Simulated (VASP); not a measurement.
# Ca3La (Pm-3m) in VASP: further runs

Ca3La is run at these levels: PBEsol; tasks: single point.

All numbers are computed with VASP 6.6.1; they aren't measurements. Logs are shortened: lines on timing, memory, paths and dates and some standing lists are left out, and cuts for length are marked.

**1. The cell of the first run**

The structure is cubic, space group Pm-3m (No. 221). Conventional cell: a = 5.395 Å, b = 5.395 Å, c = 5.395 Å, α = 90.00°, β = 90.00°, γ = 90.00°. La (site symmetry m-3m) has 12 Ca at 3.81 Å within 5.0 Å. Within 5.0 Å of Ca (site symmetry 4/mmm) lie 4 La at 3.81 Å and 8 Ca at 3.81 Å.

**2. Single point, PBEsol**

Contents of INCAR:

```
SYSTEM = Ca3La
  PREC = Accurate
  ENCUT = 500
  EDIFF = 1E-6
  ISMEAR = -1
  SIGMA = 0.05
  LREAL = .False.
  LASPH = .True.
  NELM = 200
  ALGO = Normal
  ISIF = 2
  LWAVE = .False.
  LCHARG = .True.
  GGA = PS
  LELF = .True.
  LVHAR = .True.
  NBANDS = 28
  GGA_COMPAT = .False.
  LMAXMIX = 6
```

Contents of KPOINTS:

```
Automatic mesh
0
Gamma
  4 4 4
  0 0 0
```

Contents of POSCAR:

```
Ca3La
1.0
    5.3949611936      0.0000000000      0.0000000000
    0.0000000000      5.3949611936      0.0000000000
    0.0000000000      0.0000000000      5.3949611936
La Ca
1 3
Direct
    0.0000000000      0.0000000000      0.0000000000
    0.0000000000      0.5000000000      0.5000000000
    0.5000000000      0.0000000000      0.5000000000
    0.5000000000      0.5000000000      0.0000000000
```

Potentials or basis: VASP PAW PBE potentials, release 64 (La, Ca_sv).

Run with:

```
cat potpaw_PBE.64/La/POTCAR potpaw_PBE.64/Ca_sv/POTCAR > POTCAR
mpirun -np 1 vasp_std > vasp.out
```

OUTCAR:

```text
SYSTEM = Ca3La
   PREC = Accurate
   ENCUT = 500
   EDIFF = 1E-6
   ISMEAR = -1
   LREAL = .False.
   LASPH = .True.
   NELM = 200
   ISIF = 2
   GGA = PS

 ion  position               nearest neighbor table
   1  0.000  0.000  0.000-
   2  0.000  0.500  0.500-
   3  0.500  0.000  0.500-
   4  0.500  0.500  0.000-

  LATTYP: Found a simple cubic cell.
 ALAT       =     5.3949611936

  Lattice vectors:

 A1 = (   5.3949611936,   0.0000000000,   0.0000000000)
 A2 = (   0.0000000000,   5.3949611936,   0.0000000000)
 A3 = (   0.0000000000,   0.0000000000,   5.3949611936)

Analysis of symmetry for initial positions (statically):
=====================================================================
 Subroutine PRICEL returns:
 Original cell was already a primitive cell.

 Routine SETGRP: Setting up the symmetry group for a
 simple cubic supercell.

 Subroutine GETGRP returns: Found 48 space group operations
 (whereof 48 operations were pure point group operations)
 out of a pool of 48 trial point group operations.

The static configuration has the point symmetry O_h .

Analysis of symmetry for dynamics (positions and initial velocities):
=====================================================================
 Subroutine PRICEL returns:
 Original cell was already a primitive cell.

 Routine SETGRP: Setting up the symmetry group for a
 simple cubic supercell.

 Subroutine GETGRP returns: Found 48 space group operations
 (whereof 48 operations were pure point group operations)
 out of a pool of 48 trial point group operations.

The dynamic configuration has the point symmetry O_h .

 Subroutine INISYM returns: Found 48 space group operations
 (whereof 48 operations are pure point group operations),
 and found     1 'primitive' translations

----------------------------------------------------------------------------------------

                                     Primitive cell

  volume of cell :     157.0236

  direct lattice vectors                    reciprocal lattice vectors
     5.394961194  0.000000000  0.000000000     0.185358145  0.000000000  0.000000000
     0.000000000  5.394961194  0.000000000     0.000000000  0.185358145  0.000000000
     0.000000000  0.000000000  5.394961194     0.000000000  0.000000000  0.185358145

  length of vectors
[... 66 lines left out ...]
   LNONCOLLINEAR =      F non collinear calculations
   LSORBIT =      F    spin-orbit coupling
   LASPH  =      T    aspherical Exc in radial PAW
   ENCUT  =  500.0 eV  36.75 Ry    6.06 a.u.   9.84  9.84  9.84*2*pi/ulx,y,z
   NELM   =    200;   NELMIN=  2; NELMDL= -5     # of ELM steps
   EDIFF  = 0.1E-05   stopping-criterion for ELM
   LREAL  =      F    real-space projection
   EDIFFG = 0.1E-04   stopping-criterion for IOM
   NSW    =      0    number of steps for IOM
   IBRION =     -1    ionic relax: 0-MD 1-quasi-New 2-CG
   NFREE  =      0    steps in history (QN), initial steepest desc. (CG)
   ISIF   =      2    stress and relaxation
   ISYM   =      2    0-nonsym 1-usesym 2-fastsym
   POTIM  = 0.5000    time-step for ionic-motion
   TEBEG  =    0.0;   TEEND  =   0.0 temperature during run
   PSTRESS=    0.0 pullay stress
   NELECT =      41.0000    total number of electrons
   NUPDOWN=      -1.0000    fix difference up-down
   EMIN   =  10.00;   EMAX   =-10.00  energy-range for DOS
   EFERMI =   0.00;   METHOD = LEGACY
   ISMEAR =    -1;   SIGMA  =   0.05  broadening in eV -4-tet -1-fermi 0-gaus
   EFERMI_NEDOS =   21; number of points for ismear=-14 and -15
   IALGO  =     38    algorithm
   IMIX   =      4    mixing-type and parameters
     AMIX     =   0.40;   BMIX     =  1.00
     AMIX_MAG =   1.60;   BMIX_MAG =  1.00
  volume/ion in A,a.u.               =      39.26       264.91
  Fermi-wavevector in a.u.,A,eV,Ry     =   1.046360  1.977334 14.896600  1.094869
  Thomas-Fermi vector in A             =   2.181195
   LORBIT       =      0    0 simple, 1 ext, 2 COOP (PROOUT), +10 PAW based schemes
   GGA     = PS    functional components
   LHFCALC =     F    Hartree Fock is set to
   AEXX    =    0.0000 exact exchange contribution
   IVDW    =     0    specifies the selected vdW correction
   LEPSILON=     F    determine dielectric tensor
   LRPA    =     F    only Hartree local field effects (RPA)
 non-spin polarized calculation
  energy-cutoff  :      500.00
  volume of cell :      157.02
 maximum number of plane-waves:      4032
 NGX is ok and might be reduce to    40
   NGX = 19   NGY = 19   NGZ = 19

 number of electron      41.0000001 magnetization

 Free energy of the ion-electron system (eV)
  ---------------------------------------------------
  ext. energy  EPLUGINS =         0.00000000
  ---------------------------------------------------
  free energy    TOTEN  =       -11.30534389 eV

  energy without entropy =      -11.23831356  energy(sigma->0) =      -11.27182872

 E-fermi :   3.4302     XC(G=0):  -8.4116

 val. band max:        3.4021051324   @ k =   0.0000   0.0000   0.0000
 cond. band min:       3.4585344057   @ k =   0.2500   0.0000   0.0000
 fundamental gap:      0.0564292733
 Fermi energy:         3.4302351202

 k-point     1 :       0.0000    0.0000    0.0000
  band No.  band energies     occupation
      1     -38.0231      2.00000
      2     -38.0032      2.00000
      3     -38.0032      2.00000
      4     -29.8830      2.00000
      5     -19.1698      2.00000
      6     -19.1698      2.00000
[... 299 lines left out ...]
     27       4.7630      0.00000
     28       4.8088      0.00000

------------------------ aborting loop because EDIFF is reached ----------------------------------------

  FORCE on cell =-STRESS in cart. coord.  units (eV):
  Direction    XX          YY          ZZ          XY          YZ          ZX
  --------------------------------------------------------------------------------------
  -------------------------------------------------------------------------------------
  Total        0.0087389      0.0087389      0.0087389     -0.0000000      0.0000000     -0.0000000
  in kB        0.0891671      0.0891671      0.0891671     -0.0000000      0.0000000     -0.0000000
  external PRESSURE =       0.0891671 kB  Pullay stress =       0.0000000 kB

 VOLUME and BASIS-vectors are now :
 -----------------------------------------------------------------------------
  energy-cutoff  :      500.00
  volume of cell :      157.02
      direct lattice vectors                 reciprocal lattice vectors
     5.394961194  0.000000000  0.000000000     0.185358145  0.000000000  0.000000000
     0.000000000  5.394961194  0.000000000     0.000000000  0.185358145  0.000000000
     0.000000000  0.000000000  5.394961194     0.000000000  0.000000000  0.185358145

 POSITION                                       TOTAL-FORCE (eV/Angst)
 -----------------------------------------------------------------------------------
      0.00000      0.00000      0.00000         0.000000      0.000000      0.000000
      0.00000      2.69748      2.69748         0.000000      0.000000      0.000000
      2.69748      0.00000      2.69748         0.000000      0.000000      0.000000
      2.69748      2.69748      0.00000         0.000000      0.000000      0.000000
 -----------------------------------------------------------------------------------
    total drift:                               -0.000000      0.000000     -0.000000

  FREE ENERGIE OF THE ION-ELECTRON SYSTEM (eV)
  ---------------------------------------------------
  free  energy   TOTEN  =       -11.3053438901 eV

  energy  without entropy=      -11.2383135582  energy(sigma->0) =      -11.27182872
```

OSZICAR:

```text
N       E                     dE             d eps       ncg     rms          rms(c)
DAV:   1     0.550229828294E+03    0.55023E+03   -0.16368E+04   576   0.152E+03
DAV:   2     0.446339989075E+02   -0.50560E+03   -0.49239E+03   680   0.404E+02
DAV:   3    -0.482083024321E+01   -0.49455E+02   -0.48153E+02   904   0.133E+02
DAV:   4    -0.106701513675E+02   -0.58493E+01   -0.57615E+01   992   0.408E+01
DAV:   5    -0.114210326136E+02   -0.75088E+00   -0.74094E+00  1096   0.101E+01    0.470E+00
DAV:   6    -0.113295818923E+02    0.91451E-01   -0.83879E-01   816   0.387E+00    0.241E+00
DAV:   7    -0.113080872400E+02    0.21495E-01   -0.12265E-01  1032   0.253E+00    0.748E-01
DAV:   8    -0.113052577554E+02    0.28295E-02   -0.13389E-02   980   0.666E-01    0.980E-02
DAV:   9    -0.113052977677E+02   -0.40012E-04   -0.13731E-03   952   0.213E-01    0.464E-02
DAV:  10    -0.113053236708E+02   -0.25903E-04   -0.14860E-04   900   0.725E-02    0.370E-02
DAV:  11    -0.113053414792E+02   -0.17808E-04   -0.74264E-05   840   0.589E-02    0.112E-02
DAV:  12    -0.113053438300E+02   -0.23508E-05   -0.17747E-05   832   0.232E-02    0.538E-03
DAV:  13    -0.113053438901E+02   -0.60177E-07   -0.48939E-06   824   0.120E-02
   1 F= -.11305344E+02 E0= -.11271829E+02  d E =-.670303E-01
```

Run time: 58 s. Hardware: 1 thread of Intel Xeon (Emerald Rapids), shared host; peak memory 0.26 GiB.

Results:

```yaml
Free_energy: -11.3053 eV
Pressure: 0.0 GPa
Band_gap_on_the_k_mesh: zero (an odd number of electrons rules out a gap without spin polarisation)
```

Levels at points of the mesh, in eV from the Fermi level:
| k point | band 18 | band 19 | band 20 | band 21 | band 22 | band 23 |
| --- | --- | --- | --- | --- | --- | --- |
| (0.00, 0.00, 0.00) | -1.16 | -1.16 | -0.32 | -0.03 | -0.03 | -0.03 |
| (0.50, 0.00, 0.00) | -2.45 | -0.57 | 0.10 | 0.10 | 0.33 | 0.50 |
| (0.50, 0.50, 0.00) | -1.19 | -1.07 | -1.07 | 0.29 | 0.29 | 0.69 |
| (0.50, 0.50, 0.50) | -1.48 | -1.48 | -0.45 | -0.19 | 0.57 | 0.57 |

Caveat: the PAW data sets were made with another functional, which shifts forces and pressure a little; spin-orbit coupling is left out, which moves the levels of the heavy elements.

**3. Single point, PBEsol**

This run uses another cell than the first one, of 38.86 Å³/atom.

Contents of INCAR:

```
  ALGO = Normal
  EDIFF = 1E-6
  ENCUT = 500
  GGA = PS
  GGA_COMPAT = F
  ISIF = 2
  ISMEAR = -1
  LASPH = T
  LCHARG = F
  LMAXMIX = 6
  LREAL = F
  LWAVE = F
  NBANDS = 28
  NELM = 200
  PREC = Accurate
  SIGMA = 0.05
```

Contents of KPOINTS:

```
k-points
0
Gamma
  4 4 4
```

Contents of POSCAR:

```
Ca3La
1.0
    5.3769177103      0.0000000000      0.0000000000
    0.0000000000      5.3769177103      0.0000000000
    0.0000000000      0.0000000000      5.3769177103
La Ca
1 3
Direct
    0.0000000000      0.0000000000      0.0000000000
    0.0000000000      0.5000000000      0.5000000000
    0.5000000000      0.0000000000      0.5000000000
    0.5000000000      0.5000000000      0.0000000000
```

Potentials or basis: VASP PAW PBE potentials, release 64 (La, Ca_sv).

Run with:

```
cat potpaw_PBE.64/La/POTCAR potpaw_PBE.64/Ca_sv/POTCAR > POTCAR
mpirun -np 1 vasp_std > vasp.out
```

OUTCAR:

```text
EDIFF = 1E-6
   ENCUT = 500
   GGA = PS
   ISIF = 2
   ISMEAR = -1
   LASPH = T
   LREAL = F
   NELM = 200
   PREC = Accurate

 ion  position               nearest neighbor table
   1  0.000  0.000  0.000-
   2  0.000  0.500  0.500-
   3  0.500  0.000  0.500-
   4  0.500  0.500  0.000-

  LATTYP: Found a simple cubic cell.
[... 489 lines left out ...]

  FORCE on cell =-STRESS in cart. coord.  units (eV):
  Direction    XX          YY          ZZ          XY          YZ          ZX
  --------------------------------------------------------------------------------------
  -------------------------------------------------------------------------------------
  Total        0.2156937      0.2156937      0.2156937     -0.0000000     -0.0000000      0.0000000
  in kB        2.2230434      2.2230434      2.2230434     -0.0000000     -0.0000000      0.0000000
  external PRESSURE =       2.2230434 kB  Pullay stress =       0.0000000 kB

 VOLUME and BASIS-vectors are now :
 -----------------------------------------------------------------------------
  energy-cutoff  :      500.00
  volume of cell :      155.45
      direct lattice vectors                 reciprocal lattice vectors
     5.376917710  0.000000000  0.000000000     0.185980157  0.000000000  0.000000000
     0.000000000  5.376917710  0.000000000     0.000000000  0.185980157  0.000000000
     0.000000000  0.000000000  5.376917710     0.000000000  0.000000000  0.185980157

 POSITION                                       TOTAL-FORCE (eV/Angst)
 -----------------------------------------------------------------------------------
      0.00000      0.00000      0.00000         0.000000      0.000000      0.000000
      0.00000      2.68846      2.68846         0.000000      0.000000      0.000000
      2.68846      0.00000      2.68846         0.000000      0.000000      0.000000
      2.68846      2.68846      0.00000         0.000000      0.000000      0.000000
 -----------------------------------------------------------------------------------
    total drift:                               -0.000000      0.000000     -0.000000

  FREE ENERGIE OF THE ION-ELECTRON SYSTEM (eV)
  ---------------------------------------------------
  free  energy   TOTEN  =       -11.3037134253 eV

  energy  without entropy=      -11.2371412617  energy(sigma->0) =      -11.27042734
```

Run time: 47 s. Hardware: 1 thread of Intel Xeon (Emerald Rapids), shared host; peak memory 0.26 GiB.

Results:

```yaml
Free_energy: -11.3037 eV
Pressure: 0.2 GPa
Band_gap_on_the_k_mesh: zero (an odd number of electrons rules out a gap without spin polarisation)
```

Levels at points of the mesh, in eV from the Fermi level:
| k point | band 16 | band 17 | band 18 | band 19 | band 20 | band 21 | band 22 | band 23 | band 24 | band 25 |
| --- | --- | --- | --- | --- | --- | --- | --- | --- | --- | --- |
| (0.00, 0.00, 0.00) | -16.90 | -3.98 | -1.17 | -1.17 | -0.33 | -0.04 | -0.04 | -0.04 | 1.11 | 1.11 |
| (0.50, 0.00, 0.00) | -16.91 | -2.50 | -2.45 | -0.58 | 0.10 | 0.10 | 0.33 | 0.50 | 0.95 | 0.97 |
| (0.50, 0.50, 0.00) | -16.91 | -1.82 | -1.18 | -1.06 | -1.06 | 0.29 | 0.29 | 0.69 | 0.84 | 0.98 |
| (0.50, 0.50, 0.50) | -16.92 | -1.49 | -1.49 | -1.49 | -0.44 | -0.18 | 0.59 | 0.59 | 0.59 | 1.36 |

Caveat: the PAW data sets were made with another functional, which shifts forces and pressure a little; spin-orbit coupling is left out, which moves the levels of the heavy elements.

**4. Single point, PBEsol**

This run uses another cell than the first one, of 39.65 Å³/atom.

Contents of INCAR:

```
ALGO = Normal
EDIFF = 1E-6
ENCUT = 500
GGA = PS
GGA_COMPAT = False
ISIF = 2
ISMEAR = -1
LASPH = True
LCHARG = False
LMAXMIX = 6
LREAL = False
LWAVE = False
NBANDS = 28
NELM = 200
PREC = Accurate
SIGMA = 0.05
```

KPOINTS is that of step 3.

Contents of POSCAR:

```
Ca3La
1.0
    5.4128847844      0.0000000000      0.0000000000
    0.0000000000      5.4128847844      0.0000000000
    0.0000000000      0.0000000000      5.4128847844
La Ca
1 3
Direct
    0.0000000000      0.0000000000      0.0000000000
    0.0000000000      0.5000000000      0.5000000000
    0.5000000000      0.0000000000      0.5000000000
    0.5000000000      0.5000000000      0.0000000000
```

Potentials or basis: VASP PAW PBE potentials, release 64 (La, Ca_sv).

Run with:

```
cat potpaw_PBE.64/La/POTCAR potpaw_PBE.64/Ca_sv/POTCAR > POTCAR
mpirun -np 1 vasp_std > vasp.out
```

OUTCAR:

```text
EDIFF = 1E-6
   ENCUT = 500
   GGA = PS
   ISIF = 2
   ISMEAR = -1
   LASPH = True
   LREAL = False
   NELM = 200
   PREC = Accurate

 ion  position               nearest neighbor table
   1  0.000  0.000  0.000-
   2  0.000  0.500  0.500-
   3  0.500  0.000  0.500-
   4  0.500  0.500  0.000-

  LATTYP: Found a simple cubic cell.
 ALAT       =     5.4128847844

  Lattice vectors:

 A1 = (   5.4128847844,   0.0000000000,   0.0000000000)
 A2 = (   0.0000000000,   5.4128847844,   0.0000000000)
 A3 = (   0.0000000000,   0.0000000000,   5.4128847844)

Analysis of symmetry for initial positions (statically):
=====================================================================
 Subroutine PRICEL returns:
 Original cell was already a primitive cell.

[... 152 lines left out ...]
  ext. energy  EPLUGINS =         0.00000000
  ---------------------------------------------------
  free energy    TOTEN  =       -11.30486948 eV

  energy without entropy =      -11.23735796  energy(sigma->0) =      -11.27111372

 E-fermi :   3.3790     XC(G=0):  -8.3771

 val. band max:        3.3579571450   @ k =   0.0000   0.0000   0.0000
 cond. band min:       3.4096306616   @ k =   0.2500   0.0000   0.0000
 fundamental gap:      0.0516735165
 Fermi energy:         3.3789879988

 k-point     1 :       0.0000    0.0000    0.0000
  band No.  band energies     occupation
      1     -38.0996      2.00000
      2     -38.0806      2.00000
      3     -38.0806      2.00000
      4     -29.9596      2.00000
      5     -19.2425      2.00000
      6     -19.2425      2.00000
[... 299 lines left out ...]
     27       4.6852      0.00000
     28       4.7301      0.00000

------------------------ aborting loop because EDIFF is reached ----------------------------------------

  FORCE on cell =-STRESS in cart. coord.  units (eV):
  Direction    XX          YY          ZZ          XY          YZ          ZX
  --------------------------------------------------------------------------------------
  -------------------------------------------------------------------------------------
  Total       -0.1844050     -0.1844050     -0.1844050     -0.0000000     -0.0000000      0.0000000
  in kB       -1.8629315     -1.8629315     -1.8629315     -0.0000000     -0.0000000      0.0000000
  external PRESSURE =      -1.8629315 kB  Pullay stress =       0.0000000 kB

 VOLUME and BASIS-vectors are now :
 -----------------------------------------------------------------------------
  energy-cutoff  :      500.00
  volume of cell :      158.59
      direct lattice vectors                 reciprocal lattice vectors
     5.412884784  0.000000000  0.000000000     0.184744372  0.000000000  0.000000000
     0.000000000  5.412884784  0.000000000     0.000000000  0.184744372  0.000000000
     0.000000000  0.000000000  5.412884784     0.000000000  0.000000000  0.184744372

 POSITION                                       TOTAL-FORCE (eV/Angst)
 -----------------------------------------------------------------------------------
      0.00000      0.00000      0.00000         0.000000      0.000000      0.000000
      0.00000      2.70644      2.70644         0.000000      0.000000      0.000000
      2.70644      0.00000      2.70644         0.000000      0.000000      0.000000
      2.70644      2.70644      0.00000         0.000000      0.000000      0.000000
 -----------------------------------------------------------------------------------
    total drift:                               -0.000000      0.000000     -0.000000

  FREE ENERGIE OF THE ION-ELECTRON SYSTEM (eV)
  ---------------------------------------------------
  free  energy   TOTEN  =       -11.3048694767 eV

  energy  without entropy=      -11.2373579600  energy(sigma->0) =      -11.27111372
```

Run time: 47 s. Hardware: 1 thread of Intel Xeon 8481C, shared host; peak memory 0.27 GiB.

Results:

```
Free energy            : -11.3049 eV
Pressure               : -0.2 GPa
Band gap on the k mesh : zero (an odd number of electrons rules out a gap without spin polarisation)
```

Caveat: the PAW data sets were made with another functional, which shifts forces and pressure a little; spin-orbit coupling is left out, which moves the levels of the heavy elements.

**5. The runs side by side**

| cell | gap on the mesh (eV) | pressure (GPa) |
| --- | --- | --- |
| a = 5.395 Å, 4 atoms | none | 0.0 |
| a = 5.377 Å, 4 atoms | none | 0.2 |
| a = 5.413 Å, 4 atoms | none | -0.2 |

Alike in all rows: task single point; level PBEsol; potentials or basis VASP PAW PBE potentials, release 64 (La, Ca_sv); no spin polarisation; k mesh 4 × 4 × 4; cutoff (eV) 500; smearing fermi-dirac 0.05 eV.

Caveats: the PAW data sets were made with another functional, which shifts forces and pressure a little; spin-orbit coupling is left out, which moves the levels of the heavy elements.

Absolute energies hang on the potentials; compare differences alone.

The gap in the log of VASP goes by the Fermi energy; the results here count the filled bands.